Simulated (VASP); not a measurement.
Level of theory: PBEsol GGA, VASP's PBE PAW potentials (set 64) (plane waves; VASP 6.6.1).

VASP ran on this input.

INCAR:
```
NSW  =  60   # most ionic steps
ENCUT  =  400   # plane-wave cut-off (eV)
SYSTEM  =  Sr(ZnAs)2
PREC  =  Accurate
GGA  =  PS
LREAL  =  .FALSE.   # projection in real space or not
ALGO  =  Normal
EDIFF  =  1E-6   # SCF stop (eV)
SIGMA  =  0.05
LCHARG  =  .FALSE.
EDIFFG  =  -0.02
ISIF  =  3
ISMEAR  =  0   # Gaussian
IBRION  =  2   # conjugate gradients
LASPH  =  .TRUE.   # aspherical one-centre terms
LMAXMIX  =  4
NELM  =  100   # most electronic steps
LWAVE  =  .FALSE.
```

### POSCAR
```
Sr(ZnAs)2
1.0
  4.1989762519   0.0000000000   0.0000000000
 -2.0994881259   3.6364199269   0.0000000000
  0.0000000000   0.0000000000   7.1417684293
Sr Zn As
1 2 2
direct
  0.0000000000   1.0000000000   0.0000000000
  0.6666670000   0.3333330000   0.3711424221
  0.3333330000   0.6666670000   0.6288575779
  0.6666670000   0.3333330000   0.7305368651
  0.3333330000   0.6666670000   0.2694631349
```

File KPOINTS:
```
Regular mesh
0
gamma
 6 6 3
```

POTCAR, in this order: Sr_sv Zn As (PBE.64 set). Program: vasp_std.

Question: Predict the energy per atom (σ→0), volume per atom, band gap (on the k-mesh).

Answer: 
energy per atom (σ→0): -3.695 eV/atom
band gap (on the k-mesh): 0.31 eV
volume per atom: 21.79 Å³/atom

OSZICAR:
```
...
   4 F= -.18476506E+02 E0= -.18476506E+02  d E =-.152179E-02
       N       E                     dE             d eps       ncg     rms          rms(c)
DAV:   1    -0.184767703342E+02   -0.26430E-03   -0.62366E-03   936   0.781E-01    0.118E-01
DAV:   2    -0.184766295003E+02    0.14083E-03   -0.97461E-04  1106   0.499E-01    0.374E-02
DAV:   3    -0.184766086094E+02    0.20891E-04   -0.45536E-05  1064   0.682E-02    0.229E-02
DAV:   4    -0.184766024998E+02    0.61097E-05   -0.15707E-05  1192   0.241E-02    0.146E-02
DAV:   5    -0.184766020940E+02    0.40575E-06   -0.19593E-06   648   0.144E-02
   5 F= -.18476602E+02 E0= -.18476602E+02  d E =-.962832E-04
```

The structure comes from a computed database's SrZn2As2 entry (P-3m1); how it stands against other phases isn't given here. This run relaxes it. Symmetry was kept, so distortions that lower it aren't found. The start is the result of an earlier pass.
